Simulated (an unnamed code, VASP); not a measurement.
# Cross-check of GaSb between VASP and the unnamed code

Aim: how closely do two programs agree when they are given the same cell, functional and k mesh? The cell is taken from a series of runs on this material, whose earlier steps may have relaxed, scaled, displaced or heated it; both programs get it as it stands.

Method: plane waves, with VASP 6.6.1 beside it; r2SCAN, in the unnamed code.

**1. The starting structure**

The structure is cubic, space group F-43m (No. 216). Conventional cell: a = 6.133 Å, b = 6.133 Å, c = 6.133 Å, α = 90.00°, β = 90.00°, γ = 90.00°. Nearest to Sb lie 4 Ga at 2.66 Å. Nearest to Ga lie 4 Sb at 2.66 Å. Farther neighbours are not listed.

**2. VASP: relaxation of cell and atoms, r2SCAN**

The relaxed volume is the usual yardstick between codes: in a stiff, nearly cubic crystal its relative difference is about their pressure difference at one cell divided by the bulk modulus.

Lines of VASP's logs that name or quote its potential files are left out.

File INCAR:

```
SYSTEM = GaSb
PREC = Accurate
ENCUT = 550
EDIFF = 1E-07
NELM = 120
ISMEAR = 0
SIGMA = 0.01
LREAL = .FALSE.
ALGO = Normal
METAGGA = R2SCAN
LASPH = .TRUE.
NBANDS = 15
LORBIT = 11
LWAVE = .FALSE.
LCHARG = .FALSE.
ISIF = 3
IBRION = 2
NSW = 80
EDIFFG = -0.005
GGA_COMPAT = .FALSE.
NELMIN = 4
EFERMI = MIDGAP
LMIXTAU = .TRUE.
```

File POSCAR:

```
GaSb
1.0
    0.0000000000      3.0664660000      3.0664660000
    3.0664660000      0.0000000000      3.0664660000
    3.0664660000      3.0664660000      0.0000000000
Sb Ga
1 1
Direct
    0.0000000000      0.0000000000      0.0000000000
    0.2500000000      0.2500000000      0.2500000000
```

File KPOINTS:

```
Automatic mesh
0
Gamma
8 8 8
0 0 0
```

Potentials, in the order of the species: Sb and Ga_d (PBE family, release 64).

Launch:

```
$ mpirun -np 1 vasp_std
```

Numbers of over 12 decimals in the logs are rounded to 6 here.

Log:

```text
[banner, memory and clock lines left out]
running    1 mpi-ranks, on    1 nodes
 distrk:  each k-point on    1 cores,    1 groups
 distr:  one band on    1 cores,    1 groups

 POSCAR found type information on POSCAR SbGa
 POSCAR found :  2 types and       2 ions
|                                                                             |
|               ----> ADVICE to this user running VASP <----                  |
|                                                                             |
|     You enforced a specific xc type in the INCAR file but a different       |
|     [... a line on the potential file left out ...]
|     I HOPE YOU KNOW WHAT YOU ARE DOING!                                     |
|                                                                             |

 LDA part: xc-table for (None), standard interpolation
 POSCAR, INCAR and KPOINTS ok, starting setup
 FFT: planning ... GRIDC
 FFT: planning ... GRID_SOFT
 FFT: planning ... GRID
 WAVECAR not read
 entering main loop
       N       E                     dE             d eps       ncg     rms          rms(c)
DAV:   1     0.600080995557E+02    0.60008E+02   -0.89942E+03   870   0.158E+03
DAV:   2    -0.324158212902E+02   -0.92424E+02   -0.89425E+02  1024   0.347E+02
DAV:   3    -0.393020810669E+02   -0.68863E+01   -0.68395E+01  1010   0.730E+01
DAV:   4    -0.394309256081E+02   -0.12884E+00   -0.12882E+00  1116   0.112E+01
DAV:   5    -0.394339635029E+02   -0.30379E-02   -0.30378E-02  1129   0.150E+00    0.288E+00
DAV:   6    -0.375595775763E+02    0.18744E+01   -0.39582E-01   898   0.101E+01    0.200E+00
DAV:   7    -0.376684278078E+02   -0.10885E+00   -0.36779E-01   947   0.720E+00    0.621E-01
DAV:   8    -0.375819268249E+02    0.86501E-01   -0.24080E-01   870   0.499E+00    0.184E-01
DAV:   9    -0.375958212364E+02   -0.13894E-01   -0.13442E-02   982   0.101E+00    0.223E-01
DAV:  10    -0.375967588992E+02   -0.93766E-03   -0.33922E-03   947   0.605E-01    0.464E-01
DAV:  11    -0.376005139249E+02   -0.37550E-02   -0.17002E-02   933   0.106E+00    0.660E-02
DAV:  12    -0.375987642060E+02    0.17497E-02   -0.15506E-03  1024   0.333E-01    0.735E-02
DAV:  13    -0.376001705201E+02   -0.14063E-02   -0.46396E-04   933   0.195E-01    0.624E-02
DAV:  14    -0.376006316405E+02   -0.46112E-03   -0.70967E-04   891   0.192E-01    0.261E-02
DAV:  15    -0.376006548879E+02   -0.23247E-04   -0.49443E-05  1124   0.656E-02    0.416E-03
DAV:  16    -0.376007184822E+02   -0.63594E-04   -0.62921E-05   926   0.604E-02    0.230E-03
DAV:  17    -0.376007188486E+02   -0.36644E-06   -0.16911E-06  1186   0.155E-02    0.204E-03
DAV:  18    -0.376007206419E+02   -0.17933E-05   -0.68189E-07   933   0.961E-03    0.394E-04
DAV:  19    -0.376007211226E+02   -0.48071E-06   -0.16899E-07   999   0.429E-03    0.437E-04
DAV:  20    -0.376007211721E+02   -0.49508E-07   -0.20128E-08   757   0.201E-03
   1 F= -.37600721E+02 E0= -.37600721E+02  d E =-.376007E+02
 curvature:   0.00 expect dE= 0.000E+00 dE for cont linesearch  0.000E+00
 trial: gam= 0.00000 g(F)=  0.136E-47 g(S)=  0.225E-04 ort = 0.000E+00 (trialstep = 0.100E+01)
 search vector abs. value=  0.225E-04
 bond charge predicted
       N       E                     dE             d eps       ncg     rms          rms(c)
DAV:   1    -0.376009668954E+02   -0.24577E-03   -0.30706E-03  1094   0.937E-01    0.891E-02
DAV:   2    -0.376007726151E+02    0.19428E-03   -0.30960E-04  1094   0.333E-01    0.421E-02
DAV:   3    -0.376007183698E+02    0.54245E-04   -0.56653E-05  1052   0.134E-01    0.914E-03
DAV:   4    -0.376007103414E+02    0.80284E-05   -0.20622E-05   898   0.574E-02    0.183E-03
DAV:   5    -0.376007176682E+02   -0.73268E-05   -0.39413E-06   884   0.197E-02    0.139E-03
DAV:   6    -0.376007178577E+02   -0.18951E-06   -0.27356E-07   975   0.434E-03    0.723E-04
DAV:   7    -0.376007188369E+02   -0.97917E-06   -0.61748E-07   940   0.691E-03    0.433E-04
DAV:   8    -0.376007188837E+02   -0.46828E-07   -0.89011E-08   694   0.290E-03
   2 F= -.37600719E+02 E0= -.37600719E+02  d E =0.228841E-05
 trial-energy change:    0.000002  1 .order   -0.000008   -0.000022    0.000007
 step:   0.7534(harm=  0.7534)  dis= 0.00000  next Energy=   -37.600730 (dE=-0.847E-05)
 reached required accuracy - stopping structural energy minimisation
```

OUTCAR, selected parts (step 2):

```text
ion  position               nearest neighbor table
   1  0.000  0.000  0.000-   2 2.66   2 2.66   2 2.66   2 2.66
   2  0.250  0.250  0.250-   1 2.66   1 2.66   1 2.66   1 2.66

  LATTYP: Found a face centered cubic cell.
 ALAT       =     6.1329320000

 Subroutine GETGRP returns: Found 24 space group operations
 (whereof 24 operations were pure point group operations)

The static configuration has the point symmetry T_d .

 Found     29 irreducible k-points:

   k-points           NKPTS =     29   k-points in BZ     NKDIM =     29   number of bands    NBANDS=     15

   dimension x,y,z NGX =    36 NGY =   36 NGZ =   36
   dimension x,y,z NGXF=    72 NGYF=   72 NGZF=   72

   ENCUT  =  550.0 eV  40.42 Ry    6.36 a.u.   8.29  8.29  8.29*2*pi/ulx,y,z

   NELECT =      18.0000    total number of electrons

 k-points in reciprocal lattice and weights: Automatic mesh
   0.00000000  0.00000000  0.00000000       0.002
   0.12500000  0.00000000  0.00000000       0.016
   0.25000000  0.00000000  0.00000000       0.016
   0.37500000  0.00000000  0.00000000       0.016
   0.50000000  0.00000000  0.00000000       0.008
   0.12500000  0.12500000  0.00000000       0.012
   0.25000000  0.12500000  0.00000000       0.047
   0.37500000  0.12500000  0.00000000       0.047
   0.50000000  0.12500000  0.00000000       0.047
[...]
-0.37500000  0.50000000  0.12500000       0.023
  -0.25000000  0.50000000  0.25000000       0.012

 average (electrostatic) potential at core
       1 -92.8569       2 -70.6180

 E-fermi :   4.7897

 k-point     1 :       0.0000    0.0000    0.0000
  band No.  band energies     occupation
    ...
      5     -10.8296      2.00000
      6      -7.2725      2.00000
      7       4.5976      2.00000
      8       4.5976      2.00000
      9       4.5976      2.00000
     10       4.9817      0.00000
     11       7.5807      0.00000
     12       7.5807      0.00000
     13       7.5807      0.00000
     14      10.9386      0.00000
    ...

 k-point     2 :       0.1250    0.0000    0.0000
  band No.  band energies     occupation
    ...
      5     -10.8298      2.00000
      6      -7.1053      2.00000
      7       2.6287      2.00000
      8       4.3368      2.00000
      9       4.3368      2.00000
     10       5.8884      0.00000
     11       7.9397      0.00000
     12       7.9397      0.00000
     13       8.3088      0.00000
     14      11.7568      0.00000
    ...

 k-point     3 :       0.2500    0.0000    0.0000
  band No.  band energies     occupation
    ...
      5     -10.8300      2.00000
      6      -6.6291      2.00000
      7       0.5102      2.00000
      8       3.8710      2.00000
      9       3.8710      2.00000
     10       5.6669      0.00000
     11       8.4836      0.00000
     12       8.4836      0.00000
     13      10.2013      0.00000
     14      12.3131      0.00000
    ...

  Total       -0.0057704     -0.0057704     -0.0057704      0.0000000      0.0000000      0.0000000
  in kB       -0.1601109     -0.1601109     -0.1601109      0.0000000      0.0000000      0.0000000
  external PRESSURE =      -0.1601109 kB  Pullay stress =       0.0000000 kB

  energy-cutoff  :      550.00
  volume of cell :       57.74
      direct lattice vectors                 reciprocal lattice vectors
     0.000000000  3.067770133  3.067770133    -0.162984832  0.162984832  0.162984832
     3.067770133  0.000000000  3.067770133     0.162984832 -0.162984832  0.162984832
     3.067770133  3.067770133 -0.000000000     0.162984832  0.162984832 -0.162984832

 POSITION                                       TOTAL-FORCE (eV/Angst)
 -----------------------------------------------------------------------------------
      0.00000      0.00000      0.00000         0.000000      0.000000      0.000000
      1.53389      1.53389      1.53389        -0.000000     -0.000000     -0.000000
 -----------------------------------------------------------------------------------
    total drift:                               -0.000000     -0.000000     -0.000000

  FREE ENERGIE OF THE ION-ELECTRON SYSTEM (eV)
  ---------------------------------------------------
  free  energy   TOTEN  =       -37.6007188837 eV

  energy  without entropy=      -37.6007188837  energy(sigma->0) =      -37.60071888

 reached required accuracy - stopping structural energy minimisation

 total charge
# of ion       s       p       d       tot
------------------------------------------
    1        1.105   1.354   0.028   2.486
    2        0.874   0.761   9.964  11.599
--------------------------------------------------
tot          1.978   2.115   9.992  14.085

[... 3 further parts left out ...]
```

The gap is read on the k-mesh alone, so it is an upper bound where the band edges lie off the mesh. The PAW data sets were made with PBE, which is usual practice but a small mismatch for other functionals. The run keeps the 24 symmetry operations of its start, so it cannot find a distortion of lower symmetry.

**3. The unnamed code: relaxation of cell and atoms, r2SCAN**

The unnamed code runs on its PAW soft_1 files.

The same cell, functional and mesh now go to the unnamed code, which takes its cutoff from its data sets.

File input.yaml:

```yaml
crystal:
  lattice:
    - [0.0, 3.0664656361, 3.0664656361]
    - [3.0664656361, 0.0, 3.0664656361]
    - [3.0664656361, 3.0664656361, 0.0]
  atoms:
    - { symbol: Sb, position: [0.0, 0.0, 0.0] }
    - { symbol: Ga, position: [0.25, 0.25, 0.25] }
kpoints:
  mp_grid: { grid: [8, 8, 8] }
hamiltonian:
  xc: r2scan
  pseudopotentials: { kind: paw, paw: { folder: soft_1 } }
scf:
  occupations: { method: fixed }
output:
  forces: true
  stress: true
  eigenvalues: true
relax:
  adjacent_minimum: "off"
  f_tol: 0.001
  max_steps: 60
  cell: { stress_tol: 0.01 }
```

Launch:

```
$ dft run input.yaml --threads 4 --pin off --max-ram 9216MiB --backend cpu --events-out ev --progress --plain --runs-dir out
```

Log:

```text
Engine: dft, x86_64-unknown-linux-gnu
Pseudopotentials: kind: paw
Pseudopotential: Sb, paw, valence charge 15, recommended cutoff 500 eV (meta_gga), soft_1/Sb.paw
Pseudopotential: Ga, paw, valence charge 13, recommended cutoff 500 eV (meta_gga), soft_1/Ga.paw
Functional definition: r2SCAN
  parameter k0 = 0.174
  parameter k1 = 0.065
  parameter a1 = 4.9479
  exchange = r2scan_x(k0 = k0, k1 = k1, a1 = a1)
  correlation = r2scan_c
Crystal: 2 atoms, lattice volume = 57.669 Å³
Basis set: ecut = 500 eV, 1459 PW (Γ), exchange–correlation on 128×128×128 points (64 copies of the dense FFT grid, shifted against one another)
Bands: 18, of which v1, the nominal top of the filled ones, is band 14 counted from 1 (13 counted from 0)
Symmetry: 24 space group operations
Space group: F-43m (ITA 216), of the structure as read, at distance tolerance 3.9e-5 Å
k-points: 29 of 512 (time reversal used)
Non-local potential: Sb, projectors of the file, l = 0: 2, l = 1: 2, l = 2: 2, l = 3: 1
Non-local potential: Ga, projectors of the file, l = 0: 2, l = 1: 2, l = 2: 3, l = 3: 1
PAW form: soft (Blöchl's): semilocal exchange-correlation on the pseudo side does not see the compensation charge
PAW frozen core: Sb, regenerated for the run's functional (the file was generated under x = pbe(κ = 0.804, μ = 0.219515), c = pbe(β = 0.066725))
PAW frozen core: Ga, regenerated for the run's functional (the file was generated under x = pbe(κ = 0.804, μ = 0.219515), c = pbe(β = 0.066725))
PAW one-centre angular grid: Sb, 590 points (default); XC on 160 Gauss nodes
PAW one-centre angular grid: Ga, 590 points (default); XC on 160 Gauss nodes
Initial density: superposition of atomic densities (chi_scale 0.1, normalization cell, long waves kept (reshape's long-wave potential 0.00 eV rms))
Initial wavefunctions: pseudopotential atomic-orbital guess
Functional: x = r2scan, c = r2scan; τ floored in thin density (d = 2e-4 eV/Å³)
iter 1 solved again at ethr=1.70e-3 eV; its pass at ethr=3.10e-3 eV (dr2=4.76e-1 eV) is discarded
SCF iter   1: F=—  HF=-10289.891048 eV  |F-HF|=—  |Δ(HF+E_count)|=         —  Δρ=3.65e-2  dr2=4.75e-1  dr2_τ=4.63e-3  ethr=1.70e-3  ⟨swp⟩=1.0  Hψ=3049  notcnv=0  defer=41
preconditioner: auto → none  [insulator: Δε(μ)=0.108 eV  Ē_g=15.556 eV  n_scr=14 (ndim 8)  ℏωp=20.7 eV  f_vac=0.008  ε∞_Penn≈2.8]
SCF iter   2: F=—  HF=-10289.918125 eV  |F-HF|=—  |Δ(HF+E_count)|=   2.71e-2  Δρ=1.69e-2  dr2=8.60e-2  dr2_τ=8.75e-4  ethr=1.70e-3  ⟨swp⟩=2.8  Hψ=806  notcnv=0  defer=43
SCF iter   3: F=—  HF=-10289.945105 eV  |F-HF|=—  |Δ(HF+E_count)|=   2.70e-2  Δρ=7.29e-3  dr2=2.37e-2  dr2_τ=1.50e-4  ethr=3.07e-4  ⟨swp⟩=2.2  Hψ=884  notcnv=0  defer=51
SCF iter   4: F=—  HF=-10289.934589 eV  |F-HF|=—  |Δ(HF+E_count)|=   1.05e-2  Δρ=7.16e-4  dr2=1.44e-4  dr2_τ=5.37e-6  ethr=8.46e-5  ⟨swp⟩=2.9  Hψ=950  notcnv=0  defer=52
SCF iter   5: F=—  HF=-10289.934654 eV  |F-HF|=—  |Δ(HF+E_count)|=   6.53e-5  Δρ=3.42e-4  dr2=2.38e-5  dr2_τ=5.12e-7  ethr=5.13e-7  ⟨swp⟩=2.0  Hψ=969  notcnv=0  defer=52
SCF iter   6: F=—  HF=-10289.934663 eV  |F-HF|=—  |Δ(HF+E_count)|=   8.58e-6  Δρ=3.76e-5  dr2=5.50e-7  dr2_τ=9.64e-9  ethr=8.51e-8  ⟨swp⟩=2.0  Hψ=928  notcnv=0  defer=39
SCF iter   7: F=-10289.934663 eV  HF=-10289.934663 eV  |F-HF|=2.08e-8  |Δ(HF+E_count)|=   9.81e-8  Δρ=1.07e-5  dr2=3.55e-8  dr2_τ=7.02e-10  ethr=3.57e-10  ⟨swp⟩=8.2  Hψ=3198  notcnv=0
SCF 1 converged in 7 iterations: F = -10289.934663 eV  dr2 = 3.55e-8
  greatest PAW one-centre occupation: 0.994 electrons in one spin orbital (limit 2), on the Sb atom at site 0 (counted from 0), in its partial waves of l = 2
relax step   1: F+E_penalty+E_count = -10289.93466308 eV  Δ(F+E_penalty+E_count) = +0.000e0 eV  max|allowed force component| = 9.772e-17 eV/Å  Δτ_max = 0.0000 Å  P = -0.009 GPa  Ω = 57.669 Å³  (7 SCF iters, dr2 threshold 1.00e-7 eV, accepted)
Initial density: handed on by an earlier stage of this run
Initial wavefunctions: pseudopotential atomic-orbital guess (no wavefunctions were taken with the density)
iter 1 solved again at ethr=4.38e-7 eV; its pass at ethr=3.10e-3 eV (dr2=1.23e-4 eV) is discarded
SCF iter   1: F=—  HF=-10289.934663 eV  |F-HF|=—  |Δ(HF+E_count)|=         —  Δρ=1.14e-5  dr2=4.09e-8  dr2_τ=5.83e-10  ethr=4.38e-7  ⟨swp⟩=3.1  Hψ=3765  notcnv=0  defer=52
eigensolver tolerance schedule: the retry pair's looser diagonalisation over-reported the residual by 2998.40 of it (diagonalisation noise at 0.73 of the residual, at the tolerance the schedule requests for it); recorded, not acted on — ethr = c·dr2/N_el stays at c = 1.0e-1
preconditioner: auto → none  [insulator: Δε(μ)=0.416 eV  Ē_g=15.207 eV  n_scr=14 (ndim 8)  ℏωp=20.7 eV  f_vac=0.089  ε∞_Penn≈2.9]
SCF iter   2: F=—  HF=-10289.934663 eV  |F-HF|=—  |Δ(HF+E_count)|=   5.01e-7  Δρ=5.63e-6  dr2=8.93e-9  dr2_τ=4.35e-10  ethr=1.46e-10  ⟨swp⟩=3.2  Hψ=1065  notcnv=0  defer=49
SCF iter   3: F=—  HF=-10289.934663 eV  |F-HF|=—  |Δ(HF+E_count)|=   1.06e-8  Δρ=1.62e-6  dr2=7.60e-10  dr2_τ=3.76e-11  ethr=3.19e-11  ⟨swp⟩=2.2  Hψ=685  notcnv=0  defer=49
SCF iter   4: F=—  HF=-10289.934663 eV  |F-HF|=—  |Δ(HF+E_count)|=   1.01e-9  Δρ=3.56e-7  dr2=4.54e-11  dr2_τ=2.10e-12  ethr=2.72e-12  ⟨swp⟩=2.0  Hψ=928  notcnv=0  defer=49
SCF iter   5: F=—  HF=-10289.934663 eV  |F-HF|=—  |Δ(HF+E_count)|=  3.64e-11  Δρ=1.24e-7  dr2=4.70e-12  dr2_τ=3.39e-14  ethr=1.62e-13 (applied; sched 1.00e-12)  ⟨swp⟩=2.0  Hψ=783  notcnv=0  defer=49
SCF iter   6: F=-10289.934663 eV  HF=-10289.934663 eV  |F-HF|=1.82e-12  |Δ(HF+E_count)|=  5.46e-12  Δρ=3.10e-8  dr2=4.39e-13  dr2_τ=4.02e-15  ethr=1.00e-12  ⟨swp⟩=9.5  Hψ=3187  notcnv=0
SCF 2 converged in 6 iterations: F = -10289.934663 eV  dr2 = 4.39e-13
relax step   2: F+E_penalty+E_count = -10289.93466309 eV  Δ(F+E_penalty+E_count) = -1.105e-8 eV  max|allowed force component| = 7.864e-17 eV/Å  Δτ_max = 0.0000 Å  P = -0.009 GPa  Ω = 57.669 Å³  stress off target by 9.07e-3 GPa  SCF on the basis re-selected at this cell (its energy is not comparable with the rows above)  (6 SCF iters)
basis re-selected at this cell: Δ(F+E_penalty+E_count) = -1.105e-8 eV, ΔP = -0.000 GPa vs the last step (what re-selecting the basis moved, of the pressure what is left beyond the Pulay correction that the steps carried, after the strain that the cell walked since its last selection, with what the two solves' SCF thresholds leave and, on support functions, any second-order correction that the steps lacked; it is no m [...]
SCF converged after 6 iterations
Free energy (F): -10289.934663 eV
Harris-Foulkes:  -10289.934663 eV  (|F-HF|=1.82e-12)
Internal energy: -10289.934663 eV  (E = F + TS)
E sigma→0 (E₀):  -10289.934663 eV
Fermi energy:    7.538163 eV
--- Per-component energies (eV) ---
  E_band       = -278.569143
  E_kinetic    = 273.423985
  E_local      = -3391.312150  (includes V_loc(G=0)·N_el)
  E_nonlocal   = 299.502905
  E_hartree    = 1737.969357
  E_xc         = -147.071398
  E_vxc        = -151.424358  (∫ρ·V_xc dr)
  E_paw        = -6574.453001  (= ΣΔE_a)
  E_vpaw       = -793.325723  (= ΣTr[D̂ρ^β])
  E_aug_tail   = 0.000075  (compensation charges beyond the density's cutoff)
  E_vtau       = 8.627380  (kinetic-family band-sum trace: ∫τ·v_τ [+ j·A + Jᵃ·Aᵃ] dr)
  E_ewald      = -2487.847427
  E_core_change = -0.147008  (= ΣΔE_core)
  E_smearing   = -0.000000  (= −TS)
  E_closure    = 0.000000  (closes the sum)
  Σ components = -10289.934663   (vs F -10289.934663, Δ=0.00e0)
--- Forces (eV/Å), atoms counted from 1 ---
  atom   1  Sb     0.00000000    -0.00000000     0.00000000
  atom   2  Ga     0.00000000    -0.00000000     0.00000000
  max |Σ_I F_I| component: 1.76e-16 eV/Å
--- Stress (GPa, compression-positive) ---
       -0.009069      -0.000000      -0.000000
       -0.000000      -0.009069       0.000000
       -0.000000       0.000000      -0.009069
  P = ⅓ Tr σ = -0.0091 GPa (-0.091 kbar)
--- Band table (eV; the first three rows and the last of 29) ---
  k-point 0: bands = [... 10 lower, -4.3352, 7.5382, 7.5382, 7.5382, 7.9538, 10.5351, 10.5351, 10.5351]
  k-point 1: bands = [... 10 lower, -4.1675, 5.5797, 7.2778, 7.2778, 8.8500, 10.8951, 10.8951, 11.2657]
  k-point 2: bands = [... 10 lower, -3.6903, 3.4604, 6.8121, 6.8121, 8.6275, 11.4416, 11.4416, 13.1637]
  k-point 28: bands = [... 10 lower, -1.7160, 0.6865, 4.0989, 4.3271, 11.5389, 12.1676, 12.3478, 12.6567]
--- Relaxed structure (1 steps of the walk, 1 accepted, 1 SCFs on fresh bases) ---
  F+E_penalty+E_count = -10289.93466309 eV   max|allowed force component| = 7.864e-17 eV/Å   (the final SCF, on the basis selected at the relaxed cell)
  cell:  # Å, volume = 57.6692 Å³
    - [0.0, 3.0664656361, 3.0664656361]
    - [3.0664656361, 0.0, 3.0664656361]
    - [3.0664656361, 3.0664656361, 0.0]
  atoms:
    - { symbol: Sb, position: [0.0, 0.0, 0.0] }
    - { symbol: Ga, position: [0.25, 0.25, 0.25] }
```

Elapsed: 9.8 s, on 4 threads of AMD EPYC (Zen 3), shared host; peak memory 0.54 GiB.

The column dr2 measures how far the density is from self-consistency, as an energy; F and HF (Harris–Foulkes) agree once it is small.

**4. Differences**

Known differences besides the potentials themselves: VASP keeps PBE cores, the unnamed code makes them for the functional; fixed occupations in the unnamed code, narrow Gaussian smearing in VASP; the data sets hold 28 valence electrons in the unnamed code (on its PAW soft_1 files) and 18 in VASP; the cutoff is 500 eV in the unnamed code and 550 eV in VASP; the unnamed code adds a Pulay correction to the stress that steers its cell, VASP none. Total energies have different zeros and are not compared.

The two programs side by side:

| quantity | unnamed code | VASP | difference |
| --- | --- | --- | --- |
| volume (Å³) | 57.67 | 57.74 | -0.13 % |
| edge a after relaxation, in the typed setting (Å) | 4.337 | 4.338 | -0.04 % |

**5. Outcome**

| Property | Result |
| --- | --- |
| difference in volume (relaxation of cell and atoms, r2SCAN) | -0.13 % |

What this shows: The difference in volume is -0.13 % (relaxation of cell and atoms, r2SCAN), within the 1.2 % picked in this series as the mark of a large difference, as far as the stopping tolerances let one tell. The data sets hold unlike numbers of valence electrons (28 in the unnamed code and 18 in VASP), so part of the differences may come from the potentials. 1 further pair of this series is not shown here. How closely two codes agree says nothing of how well the functional describes the real material.

[Lines on the potential files, build, host, timing and source positions are cut from VASP's logs without a mark.]

[Logs are printed without paths, hosts, clocks, repeated set-up lines and the standing remarks that a program may print on its own settings, such as how far it seeks lower states.]

[Hosts, paths, dates, database ids (printed as entryN), source tags and the programs' standing remarks are cut or masked in the printed files.]

[VASP runs that did not converge can be left out without a line of their own.]
